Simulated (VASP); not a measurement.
A convergence study with VASP on TiO₂ (rutile): one setting is varied, all else stays as given below, so the limit is that of these other settings.

```
TiO2
1.0
    4.59000     0.00000     0.00000
    0.00000     4.59000     0.00000
    0.00000     0.00000     2.96000
Ti O
2 4
Cartesian
  0.00000   0.00000   0.00000
  2.29500   2.29500   1.48000
  1.39995   1.39995   0.00000
  3.69495   0.89505   1.48000
  0.89505   3.69495   1.48000
  3.19005   3.19005   0.00000
```

Level of theory: PBE GGA, VASP's PBE PAW potentials (set 64) (plane waves; VASP). The tightest run used: 700 eV cut-off, 12×12×16 Γ-centred mesh, Gaussian smearing of 0.050 eV, potentials Ti_sv O.

```
setting     E (eV/atom)  pressure (GPa)  largest force (eV/Å)  irreducible k-points
----------  -----------  --------------  --------------------  --------------------
1×1×1 mesh      -7.9870           19.34                 5.098                     1
2×2×2 mesh      -8.8607            7.26                 0.346                     6
2×2×3 mesh      -8.9291            5.98                 0.107                     6
3×3×4 mesh      -8.9417            5.83                 0.131                     9
```

### Question
These are the cheaper rows. Estimate the results at 12×12×16 mesh, and how far the last row shown lies from them.

### Answer

| quantity | tightest run | last row shown is off by |
|---|---|---|
| E (eV/atom) | -8.9439 | 0.0022 |
| pressure (GPa) | 5.75 | 0.07 |
| largest force (eV/Å) | 0.127 | 0.004 |

The compound is TiO2 in the rutile structure. The cell was not relaxed at this level.
